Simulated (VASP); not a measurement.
OSZICAR of a VASP run on TiSe$_{2}$ (1T layered):

OSZICAR:
```
       N       E                     dE             d eps       ncg     rms          rms(c)
DAV:   1     0.176073536620E+03    0.17607E+03   -0.10009E+04  1600   0.120E+03
DAV:   2    -0.417067521133E+01   -0.18024E+03   -0.17873E+03  1864   0.327E+02
DAV:   3    -0.197936158118E+02   -0.15623E+02   -0.14999E+02  2392   0.927E+01
DAV:   4    -0.202426679158E+02   -0.44905E+00   -0.44882E+00  2192   0.156E+01
DAV:   5    -0.202602933827E+02   -0.17625E-01   -0.17625E-01  2392   0.245E+00    0.124E+01
DAV:   6    -0.173267731108E+02    0.29335E+01   -0.48473E+01  2264   0.512E+01    0.105E+01
DAV:   7    -0.164400441930E+02    0.88673E+00   -0.26694E+01  2296   0.339E+01    0.471E+00
DAV:   8    -0.162713467857E+02    0.16870E+00   -0.67021E+00  2104   0.180E+01    0.356E+00
DAV:   9    -0.161187194701E+02    0.15263E+00   -0.19807E+00  2176   0.970E+00    0.619E-01
DAV:  10    -0.161185310885E+02    0.18838E-03   -0.47339E-02  2016   0.155E+00    0.262E-01
DAV:  11    -0.161226481577E+02   -0.41171E-02   -0.56449E-02  2360   0.139E+00    0.442E-01
DAV:  12    -0.161189412557E+02    0.37069E-02   -0.22787E-02  2280   0.101E+00    0.577E-02
DAV:  13    -0.161190110276E+02   -0.69772E-04   -0.28704E-04  1944   0.143E-01    0.568E-02
DAV:  14    -0.161189567715E+02    0.54256E-04   -0.23479E-04  2392   0.108E-01    0.149E-02
DAV:  15    -0.161189531393E+02    0.36322E-05   -0.29894E-05  2040   0.361E-02    0.433E-03
DAV:  16    -0.161189530988E+02    0.40476E-07   -0.16928E-06  1264   0.865E-03
   1 F= -.16118953E+02 E0= -.16118960E+02  d E =0.214540E-04
```

### Question
Which electronic solver shows in the log?

### Answer
It is blocked Davidson (ALGO = Normal, or the opening steps of other solvers). The INCAR had ALGO = Normal.

### Question
Can the final energy be trusted as converged?

### Answer
Self-consistency was reached. It stopped with EDIFF = 1E-6, NELM = 100 (PBE GGA + U (Dudarev), plane waves, VASP's PBE PAW potentials (set 64)).

The compound is TiSe2 in the 1T layered structure. The cell was not relaxed at this level. The run is one of a series of settings (LDAU = .TRUE., LDAUJ = 0 0, LDAUL = 2 -1, LDAUTYPE = 2, LDAUU = 3.0 0 against the base run), some of them coarse on purpose.
